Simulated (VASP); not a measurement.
Output of a VASP run:

OSZICAR:
```
...
DAV:   1    -0.441652164900E+02   -0.25427E-01   -0.79944E-01 11172   0.586E+00    0.116E+00
DAV:   2    -0.441518517493E+02    0.13365E-01   -0.38518E-02 12152   0.257E+00    0.605E-01
DAV:   3    -0.441440506962E+02    0.78011E-02   -0.80538E-03 14443   0.104E+00    0.181E-01
DAV:   4    -0.441437877302E+02    0.26297E-03   -0.36404E-03 12070   0.435E-01    0.970E-02
DAV:   5    -0.441437916292E+02   -0.38990E-05   -0.39491E-04 11467   0.209E-01    0.373E-02
DAV:   6    -0.441437884093E+02    0.32200E-05   -0.24941E-05 14088   0.756E-02    0.111E-02
DAV:   7    -0.441437884892E+02   -0.79932E-07   -0.54307E-06 10484   0.229E-02
   2 F= -.44143788E+02 E0= -.44143981E+02  d E =-.399839E-02
       N       E                     dE             d eps       ncg     rms          rms(c)
DAV:   1    -0.441457463149E+02   -0.19579E-02   -0.64050E-02 11217   0.165E+00    0.328E-01
DAV:   2    -0.441446748432E+02    0.10715E-02   -0.30648E-03 12060   0.742E-01    0.171E-01
DAV:   3    -0.441440459307E+02    0.62891E-03   -0.62505E-04 14755   0.298E-01    0.506E-02
DAV:   4    -0.441440278333E+02    0.18097E-04   -0.30599E-04 12109   0.124E-01    0.272E-02
DAV:   5    -0.441440277796E+02    0.53613E-07   -0.31609E-05 11488   0.599E-02    0.107E-02
DAV:   6    -0.441440273964E+02    0.38322E-06   -0.17331E-06  7210   0.229E-02
   3 F= -.44144027E+02 E0= -.44144223E+02  d E =-.423730E-02
       N       E                     dE             d eps       ncg     rms          rms(c)
DAV:   1    -0.441440639055E+02   -0.36126E-04   -0.12985E-03 11284   0.234E-01    0.461E-02
DAV:   2    -0.441440425618E+02    0.21344E-04   -0.62831E-05 12075   0.108E-01    0.243E-02
DAV:   3    -0.441440297423E+02    0.12820E-04   -0.10742E-05 11336   0.426E-02    0.749E-03
DAV:   4    -0.441440294086E+02    0.33372E-06   -0.77113E-06 10198   0.185E-02
   4 F= -.44144029E+02 E0= -.44144226E+02  d E =-.423931E-02
       N       E                     dE             d eps       ncg     rms          rms(c)
DAV:   1    -0.441651533561E+02   -0.21124E-01   -0.40601E-01 11575   0.716E+00    0.144E+00
DAV:   2    -0.441497472858E+02    0.15406E-01   -0.37453E-02 12293   0.223E+00    0.502E-01
DAV:   3    -0.441450771366E+02    0.46701E-02   -0.54751E-03 12424   0.725E-01    0.218E-01
DAV:   4    -0.441437905742E+02    0.12866E-02   -0.11676E-03 12845   0.272E-01    0.116E-01
DAV:   5    -0.441436895999E+02    0.10097E-03   -0.20037E-04 11031   0.121E-01    0.616E-02
DAV:   6    -0.441436874463E+02    0.21536E-05   -0.29716E-05 12047   0.524E-02    0.156E-02
DAV:   7    -0.441436884313E+02   -0.98501E-06   -0.17936E-06  6523   0.196E-02
   5 F= -.44143688E+02 E0= -.44143854E+02  d E =0.340977E-03
       N       E                     dE             d eps       ncg     rms          rms(c)
DAV:   1    -0.441532951460E+02   -0.96077E-02   -0.17294E-01 11551   0.474E+00    0.940E-01
DAV:   2    -0.441468311744E+02    0.64640E-02   -0.15704E-02 12315   0.144E+00    0.326E-01
DAV:   3    -0.441448554785E+02    0.19757E-02   -0.23270E-03 12399   0.471E-01    0.142E-01
DAV:   4    -0.441442983024E+02    0.55718E-03   -0.49371E-04 12834   0.177E-01    0.750E-02
DAV:   5    -0.441442501727E+02    0.48130E-04   -0.87077E-05 10955   0.806E-02    0.403E-02
DAV:   6    -0.441442462966E+02    0.38761E-05   -0.12534E-05 11853   0.343E-02    0.104E-02
DAV:   7    -0.441442454879E+02    0.80875E-06   -0.75176E-07  5870   0.128E-02
   6 F= -.44144245E+02 E0= -.44144432E+02  d E =-.216079E-03
```

File OUTCAR:
```
------------------------ aborting loop because EDIFF is reached ----------------------------------------
  FORCE on cell =-STRESS in cart. coord.  units (eV):
  Direction    XX          YY          ZZ          XY          YZ          ZX
  --------------------------------------------------------------------------------------
  Total        0.0341850      0.0055737     -0.0071823      0.0000000     -0.0000000      0.0000000
  in kB        0.5262520      0.0858034     -0.1105667      0.0000000     -0.0000000      0.0000000
  external PRESSURE =       0.1671629 kB  Pullay stress =       0.0000000 kB
  volume of cell :      104.08
      direct lattice vectors                 reciprocal lattice vectors
     1.886822618 -7.351337183  0.000000000     0.264995763 -0.068014837  0.000000000
     1.886822618  7.351337183 -0.000000000     0.264995763  0.068014837 -0.000000000
     0.000000000  0.000000000  3.751670929     0.000000000  0.000000000  0.266547898
  FREE ENERGIE OF THE ION-ELECTRON SYSTEM (eV)
  ---------------------------------------------------
  free  energy   TOTEN  =       -44.1442454879 eV

  energy  without entropy=      -44.1448048212  energy(sigma->0) =      -44.14443193

 reached required accuracy - stopping structural energy minimisation
```
(Selected blocks of OUTCAR.)

### POSCAR
```
HfGe2
1
    1.9003128724    -7.3420007944    -0.0000000000
    1.9003128724     7.3420007944     0.0000000000
    0.0000000000    -0.0000000000     3.7284074243
Hf Ge
2 4
Direct
  0.8959035837   0.1040964163   0.2500000000
  0.1040964163   0.8959035837   0.7500000000
  0.2497215027   0.7502784973   0.2500000000
  0.7502784973   0.2497215027   0.7500000000
  0.5612654642   0.4387345358   0.2500000000
  0.4387345358   0.5612654642   0.7500000000
```

Problem. Write an INCAR and KPOINTS that could have produced this output.

Solution. Several could match; the one computed here: the input of the run itself, PBEsol GGA, plane waves, VASP's PBE PAW potentials (set 64).

### INCAR
```
# general
SYSTEM  = HfGe2
PREC    = Accurate
ENCUT   = 400
LREAL   = .FALSE.
LASPH   = .TRUE.

# electronic loop
EDIFF   = 1E-6
NELM    = 100
ALGO    = Normal
LMAXMIX = 6

# smearing
ISMEAR  = 1
SIGMA   = 0.1

# functional
GGA     = PS

# ions
IBRION  = 2
NSW     = 60
ISIF    = 3
EDIFFG  = -0.02

# output
LWAVE   = .FALSE.
LCHARG  = .FALSE.
```

File KPOINTS:
```
Automatic
0
G
8 8 8
```

POTCAR, in this order: Hf_pv Ge_d (PBE.64 set). Program: vasp_std.

The structure comes from a measured HfGe2 entry (Cmcm) of the Crystallography Open Database, whose conditions weren't checked. This run relaxes it. Symmetry was kept, so distortions that lower it aren't found. The start is the result of an earlier pass.
